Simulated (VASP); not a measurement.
All values below come from PBE GGA, VASP's PBE PAW potentials (set 64) (plane waves; VASP).

A VASP calculation is set up with these files.

### KPOINTS
```
Automatic mesh
0
Gamma
2 2 2
0 0 0
```

### POSCAR
```
In8AsSb7
1
    0.0000000000     6.5780661482     6.5780661482
    6.5780661482     0.0000000000     6.5780661482
    6.5780661482     6.5780661482     0.0000000000
In Sb As
8 7 1
Direct
  0.9997018101   0.0008945697   0.9997018101
  0.9866240605   0.0044586465   0.5044586465
  0.9997018101   0.4997018101   0.9997018101
  0.9997018101   0.4997018101   0.5008945697
  0.5044586465   0.0044586465   0.9866240605
  0.5044586465   0.0044586465   0.5044586465
  0.5008945697   0.4997018101   0.9997018101
  0.5044586465   0.4866240605   0.5044586465
  0.1253655222   0.1246344778   0.1253655222
  0.1253655222   0.1246344778   0.6246344778
  0.1250000000   0.6250000000   0.1250000000
  0.1253655222   0.6253655222   0.6246344778
  0.6246344778   0.1246344778   0.1253655222
  0.6246344778   0.6253655222   0.1253655222
  0.6246344778   0.6253655222   0.6246344778
  0.6250000000   0.1250000000   0.6250000000
```

**INCAR**
```
# general
SYSTEM  = In8AsSb7
PREC    = Accurate
ENCUT   = 400
LREAL   = Auto
LASPH   = .TRUE.

# electronic loop
EDIFF   = 1E-6
NELM    = 100
ALGO    = Normal
LMAXMIX = 4

# smearing
ISMEAR  = 0
SIGMA   = 0.05

# functional
GGA     = PE

# output
LWAVE   = .TRUE.
LCHARG  = .FALSE.
```

POTCAR, in this order: In_d Sb As (PBE.64 set). Program: vasp_std.

Q: What will the output report for the number of irreducible k-points (NKPTS), largest plane-wave count, number of space-group operations, FFT grid (NGX, NGY, NGZ)?

A: 
The number of irreducible k-points (NKPTS) is 3, the largest plane-wave count is 10417 and the number of space-group operations is 24. The FFT grid (NGX, NGY, NGZ) is 64 × 64 × 64.
